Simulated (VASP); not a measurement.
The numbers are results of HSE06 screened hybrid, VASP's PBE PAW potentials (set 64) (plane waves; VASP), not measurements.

The input files of a VASP run:

File POSCAR:
```
AlGa35N36
9.7366360
  0.4999999890  -0.8660253723   0.0000000000
  0.4999999890   0.8660253723   0.0000000000
  0.0000000000   0.0000000000   1.0841818448
Ga N Al
35 36 1
Cart
  0.1666917536  -0.0961366362   0.2714055702
  0.1669384118   0.0962587872   1.0840789926
  0.1663187000  -0.0963640688   0.8129390646
  0.1673537307   0.0963641859   0.5417347138
  0.3336578948   0.1924520142   0.2725994163
  0.3333215648   0.3845733186   1.0838979044
  0.3341861128   0.1916898171   0.8119553550
  0.3331958410   0.3838870700   0.5420855197
  0.4998861477   0.4809814927   0.2714785231
  0.4998604116   0.6735482034   0.0000444361
  0.4998434780   0.4809966575   0.8130449940
  0.4995771904   0.6734612220   0.5419556997
  0.3333992774  -0.3848869492   0.2715631738
  0.3335903878  -0.1922583536   0.0002504514
  0.3329161716  -0.3849747694   0.8132234703
  0.3335179039  -0.1919067862   0.5419696967
  0.4998462051  -0.0952420681   0.2729062217
  0.4999454513   0.0962264655   0.0002709326
  0.4995075673  -0.0948868971   0.8119024488
  0.6661022425   0.1920299437   0.2727631826
  0.6665756496   0.3845719525   0.0003281097
  0.6649880193   0.1916958427   0.8120248252
  0.6657857648   0.3834950412   0.5420651348
  0.4998813476  -0.6736023886   0.2713875457
  0.4999807542  -0.4810889335   1.0841218518
  0.4998768195  -0.6737031128   0.8130457503
  0.4997317155  -0.4811573516   0.5420747242
  0.6666121501  -0.3846245153   0.2715568647
  0.6662015059  -0.1921559750   0.0003610419
  0.6665999513  -0.3847968029   0.8131906499
  0.6652228172  -0.1913689084   0.5420673921
  0.8333508038  -0.0961198107   0.2715419695
  0.8329193293   0.0963609997   1.0840285058
  0.8327583705  -0.0961045403   0.8131382425
  0.8317029703   0.0963474650   0.5421367978
  0.1662541848  -0.0963713016   0.4751403703
  0.1670252703   0.0965205087   0.2044143490
  0.1666328223  -0.0963102059   1.0171392331
  0.1665092372   0.0961183563   0.7460727602
  0.3379330755   0.1896242610   0.4776613303
  0.3331469786   0.3846814412   0.2042784116
  0.3335559578   0.1922051399   1.0162553660
  0.3330880950   0.3847225059   0.7463317374
  0.4995845478   0.4809535181   0.4752371999
  0.4999988395   0.6734953528   0.2041406308
  0.5000348670   0.4810460207   1.0172219931
  0.4995147967   0.6735404985   0.7461407759
  0.3327471843  -0.3851657448   0.4754504749
  0.3338335866  -0.1921310662   0.2046289082
  0.3331478733  -0.3848343873   1.0174077391
  0.3329939470  -0.1925967752   0.7461097951
  0.4992708704  -0.0903104460   0.4779198260
  0.4998124363   0.0964731946   0.2039110729
  0.4998399832  -0.0958189572   1.0162454340
  0.4995376545   0.0961195946   0.7385584826
  0.6609356379   0.1891711073   0.4777497123
  0.6666947874   0.3843653100   0.2046862431
  0.6661706801   0.1923174150   1.0162948826
  0.6663766318   0.3846643322   0.7461694820
  0.4994857622  -0.6738044272   0.4753944783
  0.5000776896  -0.4810593271   0.2040752572
  0.4999435792  -0.6736850815   1.0172214145
  0.4998247050  -0.4811387461   0.7462325942
  0.6664166109  -0.3846066765   0.4755150777
  0.6660855665  -0.1919155289   0.2047309934
  0.6666818216  -0.3846786444   1.0173269035
  0.6661071399  -0.1923438087   0.7462226246
  0.8328872145  -0.0962535332   0.4753101282
  0.8329152939   0.0964285998   0.2043254902
  0.8331186742  -0.0962478952   1.0172700502
  0.8328833966   0.0963813136   0.7463136093
  0.4993078941   0.0961731971   0.5411804006
```

**INCAR**
```
SYSTEM = AlGa35N36
PREC = Normal
ENCUT = 400
EDIFF = 1E-5
NELM = 50
ALGO = Normal
LREAL = Auto
LASPH = .TRUE.
ISMEAR = 0
SIGMA = 0.05
GGA = PE
LMAXMIX = 4
LWAVE = .FALSE.
LCHARG = .FALSE.
NELMIN = 4
ISYM = 0
NELECT = 286.0
HFSCREEN = 0.2
AEXX = 0.25
LHFCALC = .TRUE.
PRECFOCK = Fast
ISIF = 0
```

### KPOINTS
```
Automatic mesh
0
Gamma
1 1 1
0 0 0
```

POTCAR, in this order: Ga N Al (PBE.64 set). Program: vasp_gam. Read from the step before: WAVECAR.

What VASP printed:

### OSZICAR
```
       N       E                     dE             d eps       ncg     rms          rms(c)
DAV:   1    -0.534088909601E+03   -0.53409E+03   -0.22289E+01   360   0.123E+01    0.110E+01
DAV:   2    -0.534250845135E+03   -0.16194E+00   -0.69829E-01   459   0.143E+00    0.876E+00
DAV:   3    -0.534226758841E+03    0.24086E-01   -0.20779E-02   441   0.366E-01    0.577E+00
DAV:   4    -0.534273346909E+03   -0.46588E-01   -0.20764E-02   414   0.288E-01    0.347E+00
DAV:   5    -0.534281766971E+03   -0.84201E-02   -0.13320E-02   414   0.233E-01    0.202E+00
DAV:   6    -0.534275994235E+03    0.57727E-02   -0.25110E-03   414   0.130E-01    0.117E+00
DAV:   7    -0.534274058703E+03    0.19355E-02   -0.12866E-03   414   0.912E-02    0.662E-01
DAV:   8    -0.534273496749E+03    0.56195E-03   -0.51237E-04   459   0.532E-02    0.370E-01
DAV:   9    -0.534273339809E+03    0.15694E-03   -0.21191E-04   477   0.326E-02    0.209E-01
DAV:  10    -0.534273309222E+03    0.30587E-04   -0.12805E-04   405   0.187E-02    0.119E-01
DAV:  11    -0.534273312992E+03   -0.37696E-05   -0.10917E-04   207   0.108E-02    0.711E-02
DAV:  12    -0.534273331874E+03   -0.18882E-04   -0.14133E-04   216   0.937E-03    0.457E-02
DAV:  13    -0.534273358910E+03   -0.27036E-04   -0.17333E-04   207   0.696E-03    0.363E-02
DAV:  14    -0.534273394301E+03   -0.35390E-04   -0.22837E-04   216   0.744E-03    0.358E-02
DAV:  15    -0.534273440375E+03   -0.46074E-04   -0.29779E-04   216   0.748E-03    0.393E-02
DAV:  16    -0.534273500076E+03   -0.59701E-04   -0.39027E-04   216   0.855E-03    0.445E-02
DAV:  17    -0.534273578114E+03   -0.78038E-04   -0.51225E-04   234   0.973E-03    0.511E-02
DAV:  18    -0.534273680008E+03   -0.10189E-03   -0.66949E-04   261   0.108E-02    0.583E-02
DAV:  19    -0.534273813187E+03   -0.13318E-03   -0.87693E-04   279   0.124E-02    0.672E-02
DAV:  20    -0.534273987092E+03   -0.17390E-03   -0.11452E-03   288   0.136E-02    0.767E-02
DAV:  21    -0.534274213613E+03   -0.22652E-03   -0.14933E-03   324   0.155E-02    0.878E-02
DAV:  22    -0.534274507974E+03   -0.29436E-03   -0.19418E-03   351   0.174E-02    0.100E-01
DAV:  23    -0.534274889203E+03   -0.38123E-03   -0.25142E-03   369   0.196E-02    0.114E-01
DAV:  24    -0.534275380839E+03   -0.49164E-03   -0.32424E-03   378   0.223E-02    0.129E-01
DAV:  25    -0.534276011384E+03   -0.63055E-03   -0.41591E-03   414   0.251E-02    0.147E-01
DAV:  26    -0.534276814501E+03   -0.80312E-03   -0.52995E-03   441   0.282E-02    0.166E-01
DAV:  27    -0.534277828123E+03   -0.10136E-02   -0.66919E-03   432   0.315E-02    0.187E-01
DAV:  28    -0.534279093005E+03   -0.12649E-02   -0.83597E-03   432   0.354E-02    0.209E-01
DAV:  29    -0.534280649998E+03   -0.15570E-02   -0.10303E-02   414   0.396E-02    0.233E-01
DAV:  30    -0.534282534672E+03   -0.18847E-02   -0.12491E-02   423   0.439E-02    0.257E-01
DAV:  31    -0.534284770036E+03   -0.22354E-02   -0.14851E-02   423   0.484E-02    0.282E-01
DAV:  32    -0.534287358269E+03   -0.25882E-02   -0.17258E-02   423   0.529E-02    0.305E-01
DAV:  33    -0.534290275458E+03   -0.29172E-02   -0.19545E-02   414   0.574E-02    0.327E-01
DAV:  34    -0.534293467046E+03   -0.31916E-02   -0.21514E-02   423   0.613E-02    0.346E-01
DAV:  35    -0.534296848123E+03   -0.33811E-02   -0.22971E-02   414   0.648E-02    0.361E-01
DAV:  36    -0.534300311503E+03   -0.34634E-02   -0.23767E-02   432   0.675E-02    0.371E-01
DAV:  37    -0.534303742184E+03   -0.34307E-02   -0.23845E-02   423   0.700E-02    0.376E-01
DAV:  38    -0.534307031256E+03   -0.32891E-02   -0.23193E-02   432   0.712E-02    0.376E-01
DAV:  39    -0.534310088992E+03   -0.30577E-02   -0.21925E-02   414   0.717E-02    0.370E-01
DAV:  40    -0.534312854736E+03   -0.27657E-02   -0.20205E-02   441   0.708E-02    0.360E-01
DAV:  41    -0.534315295844E+03   -0.24411E-02   -0.18188E-02   423   0.691E-02    0.346E-01
DAV:  42    -0.534317403595E+03   -0.21078E-02   -0.16027E-02   432   0.659E-02    0.330E-01
DAV:  43    -0.534319189732E+03   -0.17861E-02   -0.13878E-02   414   0.627E-02    0.311E-01
DAV:  44    -0.534320680652E+03   -0.14909E-02   -0.11839E-02   432   0.588E-02    0.291E-01
DAV:  45    -0.534321910146E+03   -0.12295E-02   -0.99666E-03   423   0.545E-02    0.270E-01
DAV:  46    -0.534322912764E+03   -0.10026E-02   -0.82903E-03   432   0.498E-02    0.249E-01
DAV:  47    -0.534323722950E+03   -0.81019E-03   -0.68340E-03   423   0.455E-02    0.228E-01
DAV:  48    -0.534324373371E+03   -0.65042E-03   -0.55895E-03   432   0.413E-02    0.208E-01
DAV:  49    -0.534324892986E+03   -0.51962E-03   -0.45403E-03   423   0.373E-02    0.189E-01
DAV:  50    -0.534325305921E+03   -0.41293E-03   -0.36626E-03   423   0.333E-02
   1 F= -.53432531E+03 E0= -.53432530E+03  d E =-.331749E-05
```

File OUTCAR:
```
------------------------ aborting loop EDIFF was not reached (unconverged)  ----------------------------
  volume of cell :      866.68
      direct lattice vectors                 reciprocal lattice vectors
     4.868317893 -8.432173817  0.000000000     0.102704879 -0.059296690  0.000000000
     4.868317893  8.432173817  0.000000000     0.102704879  0.059296690  0.000000000
     0.000000000  0.000000000 10.556283981     0.000000000  0.000000000  0.094730305
  FREE ENERGIE OF THE ION-ELECTRON SYSTEM (eV)
  ---------------------------------------------------
  free  energy   TOTEN  =      -534.3253059214 eV

  energy  without entropy=     -534.3253026039  energy(sigma->0) =     -534.32530426

  exchange ACFDT corr.  =         0.00000000  see jH, gK, PRB 81, 115126
```
(Selected blocks of OUTCAR.)

stdout:
```
...
DAV:  31    -0.534284770036E+03   -0.22354E-02   -0.14851E-02   423   0.484E-02    0.282E-01
DAV:  32    -0.534287358269E+03   -0.25882E-02   -0.17258E-02   423   0.529E-02    0.305E-01
DAV:  33    -0.534290275458E+03   -0.29172E-02   -0.19545E-02   414   0.574E-02    0.327E-01
DAV:  34    -0.534293467046E+03   -0.31916E-02   -0.21514E-02   423   0.613E-02    0.346E-01
DAV:  35    -0.534296848123E+03   -0.33811E-02   -0.22971E-02   414   0.648E-02    0.361E-01
DAV:  36    -0.534300311503E+03   -0.34634E-02   -0.23767E-02   432   0.675E-02    0.371E-01
DAV:  37    -0.534303742184E+03   -0.34307E-02   -0.23845E-02   423   0.700E-02    0.376E-01
DAV:  38    -0.534307031256E+03   -0.32891E-02   -0.23193E-02   432   0.712E-02    0.376E-01
DAV:  39    -0.534310088992E+03   -0.30577E-02   -0.21925E-02   414   0.717E-02    0.370E-01
DAV:  40    -0.534312854736E+03   -0.27657E-02   -0.20205E-02   441   0.708E-02    0.360E-01
DAV:  41    -0.534315295844E+03   -0.24411E-02   -0.18188E-02   423   0.691E-02    0.346E-01
DAV:  42    -0.534317403595E+03   -0.21078E-02   -0.16027E-02   432   0.659E-02    0.330E-01
DAV:  43    -0.534319189732E+03   -0.17861E-02   -0.13878E-02   414   0.627E-02    0.311E-01
DAV:  44    -0.534320680652E+03   -0.14909E-02   -0.11839E-02   432   0.588E-02    0.291E-01
DAV:  45    -0.534321910146E+03   -0.12295E-02   -0.99666E-03   423   0.545E-02    0.270E-01
DAV:  46    -0.534322912764E+03   -0.10026E-02   -0.82903E-03   432   0.498E-02    0.249E-01
DAV:  47    -0.534323722950E+03   -0.81019E-03   -0.68340E-03   423   0.455E-02    0.228E-01
DAV:  48    -0.534324373371E+03   -0.65042E-03   -0.55895E-03   432   0.413E-02    0.208E-01
DAV:  49    -0.534324892986E+03   -0.51962E-03   -0.45403E-03   423   0.373E-02    0.189E-01
DAV:  50    -0.534325305921E+03   -0.41293E-03   -0.36626E-03   423   0.333E-02

 -----------------------------------------------------------------------------
|                                                                             |
|           W    W    AA    RRRRR   N    N  II  N    N   GGGG   !!!           |
|           W    W   A  A   R    R  NN   N  II  NN   N  G    G  !!!           |
|           W    W  A    A  R    R  N N  N  II  N N  N  G       !!!           |
|           W WW W  AAAAAA  RRRRR   N  N N  II  N  N N  G  GGG   !            |
|           WW  WW  A    A  R   R   N   NN  II  N   NN  G    G                |
|           W    W  A    A  R    R  N    N  II  N    N   GGGG   !!!           |
|                                                                             |
|     The electronic self-consistency was not achieved in the given           |
|     number of steps (NELM). The forces and other quantities evaluated       |
|     might not be reliable so examine the results carefully. If you find     |
|     spurious results, we suggest increasing NELM, if you were close to      |
|     convergence or switching to a different ALGO or adjusting the           |
|     density mixing parameters otherwise.                                    |
|                                                                             |
 -----------------------------------------------------------------------------

   1 F= -.53432531E+03 E0= -.53432530E+03  d E =-.331749E-05
```

The run did not converge; its last values are not results.

The cell is charged, with a uniform compensating background. The supercell is sampled at Γ alone, which is coarse: total energies, pressure and levels can be off, energies of defects by several tenths of an eV.

The cell is a supercell with a defect, built from GaN (wurtzite): Al_Ga, charge +2. The cell's shape comes from a PBE relaxation. The run is not spin-polarised, so no state with unpaired spins was tried.
